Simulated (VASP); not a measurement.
OSZICAR of a VASP run on HgS (zinc blende):

### OSZICAR
```
       N       E                     dE             d eps       ncg     rms          rms(c)
DAV:   1     0.973017893596E+02    0.97302E+02   -0.76228E+03   942   0.100E+03
DAV:   2    -0.823406025660E+00   -0.98125E+02   -0.92865E+02  1070   0.262E+02
DAV:   3    -0.497268319142E+01   -0.41493E+01   -0.41352E+01  1075   0.544E+01
DAV:   4    -0.500409297465E+01   -0.31410E-01   -0.31407E-01  1035   0.499E+00
DAV:   5    -0.500456386677E+01   -0.47089E-03   -0.47089E-03  1080   0.597E-01    0.923E+00
RMM:   6    -0.456503645321E+01    0.43953E+00   -0.88497E-01   910   0.674E+00    0.755E+00
RMM:   7    -0.455772061253E+01    0.73158E-02   -0.16866E-01   910   0.265E+00    0.290E+00
RMM:   8    -0.455516714286E+01    0.25535E-02   -0.12229E-02   910   0.986E-01    0.103E+00
RMM:   9    -0.455534210129E+01   -0.17496E-03   -0.28459E-03   910   0.520E-01    0.168E-01
RMM:  10    -0.455542882505E+01   -0.86724E-04   -0.11983E-03   910   0.300E-01    0.189E-01
RMM:  11    -0.455540490695E+01    0.23918E-04   -0.31465E-04   910   0.202E-01    0.316E-02
RMM:  12    -0.455540862342E+01   -0.37165E-05   -0.59748E-05   851   0.700E-02
   1 F= -.45554086E+01 E0= -.45553549E+01  d E =-.455541E+01
```

Q: Which electronic solver shows in the log?

A: It is blocked Davidson (ALGO = Normal, or the opening steps of other solvers) and then RMM-DIIS (ALGO = Fast or VeryFast). The INCAR had ALGO = Fast.

Q: Can the final energy be trusted as converged?

A: The calculation finished and met its thresholds. It stopped with EDIFF = 1E-5, NELM = 100, NSW = 20 and EDIFFG = -0.03 after 1 ionic step (PBE GGA, plane waves, VASP's PBE PAW potentials (set 64)).

The compound is HgS in the zinc blende structure, metacinnabar; cinnabar is the stable form. It was relaxed first, which changed the volume by +8 %.
